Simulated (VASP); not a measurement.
Level of theory: AM05 GGA, VASP's PBE PAW potentials (set 64) (plane waves; VASP).

The input files of a VASP run:

KPOINTS:
```
k-points along high-symmetry lines
15
Line-mode
Reciprocal
  0.000000   0.000000   0.000000 ! GAMMA
  0.500000   0.000000   0.500000 ! X

  0.500000   0.000000   0.500000 ! X
  0.625000   0.250000   0.625000 ! U

  0.375000   0.375000   0.750000 ! K
  0.000000   0.000000   0.000000 ! GAMMA

  0.000000   0.000000   0.000000 ! GAMMA
  0.500000   0.500000   0.500000 ! L

  0.500000   0.500000   0.500000 ! L
  0.500000   0.250000   0.750000 ! W

  0.500000   0.250000   0.750000 ! W
  0.500000   0.000000   0.500000 ! X
```

### POSCAR
```
TiN
1.0
  0.0000000000   2.1008707914   2.1008707914
  2.1008707914   0.0000000000   2.1008707914
  2.1008707914   2.1008707914   0.0000000000
Ti N
1 1
direct
  0.0000000000   0.0000000000   0.0000000000
  0.5000000000   0.5000000000   0.5000000000
```

### INCAR
```
! general
SYSTEM  = TiN
PREC    = Accurate
ENCUT   = 520
LREAL   = .FALSE.
LASPH   = .TRUE.
ICHARG  = 11

! electronic loop
EDIFF   = 1E-7
NELM    = 100
ALGO    = Normal
LMAXMIX = 4

! smearing
ISMEAR  = 0
SIGMA   = 0.05

! functional
GGA     = AM

! output
LWAVE   = .FALSE.
LCHARG  = .FALSE.
LORBIT  = 11
```

POTCAR, in this order: Ti_sv N (PBE.64 set). Program: vasp_std. Read from the step before: CHGCAR.

The resulting files:

File OSZICAR:
```
       N       E                     dE             d eps       ncg     rms          rms(c)
DAV:   1     0.135818689878E+03    0.13582E+03   -0.91481E+03  2164   0.173E+03
DAV:   2    -0.699153621658E+01   -0.14281E+03   -0.13742E+03  2268   0.415E+02
DAV:   3    -0.174898473081E+02   -0.10498E+02   -0.99181E+01  3048   0.106E+02
DAV:   4    -0.179389895344E+02   -0.44914E+00   -0.43900E+00  2828   0.179E+01
DAV:   5    -0.179510909349E+02   -0.12101E-01   -0.12070E-01  2920   0.269E+00
DAV:   6    -0.179513385026E+02   -0.24757E-03   -0.24753E-03  2756   0.317E-01
DAV:   7    -0.179513419958E+02   -0.34932E-05   -0.34948E-05  3020   0.334E-02
DAV:   8    -0.179513420334E+02   -0.37587E-07   -0.37599E-07  2152   0.347E-03
   1 F= -.17951342E+02 E0= -.17949737E+02  d E =-.320985E-02
```

OUTCAR:
```
 val. band max:       11.0765172382   @ k =   0.0268   0.0268   0.0536

 cond. band min:      11.1001521148   @ k =   0.0357   0.0357   0.0357



 k-point     1 :       0.0000    0.0000    0.0000
  band No.  band energies     occupation
      1     -45.7531      2.00000
      2     -21.8787      2.00000
      3     -21.8787      2.00000
      4     -21.8787      2.00000
      5      -5.4672      2.00000
      6       9.6604      2.00000
      7       9.6604      2.00000
      8       9.6604      2.00000
      9      11.0538      1.52933
     10      11.0538      1.52933
     11      11.0538      1.52933
     12      12.3021      0.00000

 k-point     2 :       0.0357    0.0000    0.0357
  band No.  band energies     occupation
      1     -45.7512      2.00000
      2     -21.8879      2.00000
      3     -21.8816      2.00000
      4     -21.8816      2.00000
      5      -5.4317      2.00000
      6       9.3334      2.00000
      7       9.5496      2.00000
      8       9.5496      2.00000
      9      11.0111      1.94629
     10      11.2042      0.00041
     11      11.2042      0.00041
     12      12.3150      0.00000

 k-point     3 :       0.0714    0.0000    0.0714
  band No.  band energies     occupation
      1     -45.7457      2.00000
      2     -21.9149      2.00000
      3     -21.8902      2.00000
      4     -21.8902      2.00000
      5      -5.3282      2.00000
      6       8.6271      2.00000
      7       9.3107      2.00000
      8       9.3107      2.00000
      9      10.8874      2.00000
     10      11.5590      0.00000
     11      11.5590      0.00000
     12      12.3532      0.00000

 k-point     4 :       0.1071    0.0000    0.1071
  band No.  band energies     occupation
      1     -45.7367      2.00000
      2     -21.9575      2.00000
      3     -21.9040      2.00000
      4     -21.9040      2.00000
      5      -5.1659      2.00000
      6       7.8328      2.00000
      7       9.0531      2.00000
...
```

The density is held fixed in this step, so its total energy and stress have no physical meaning.

The compound is TiN in the rock salt structure. It was relaxed first. The electron count is odd and the run is not spin-polarised, which forces a metal.
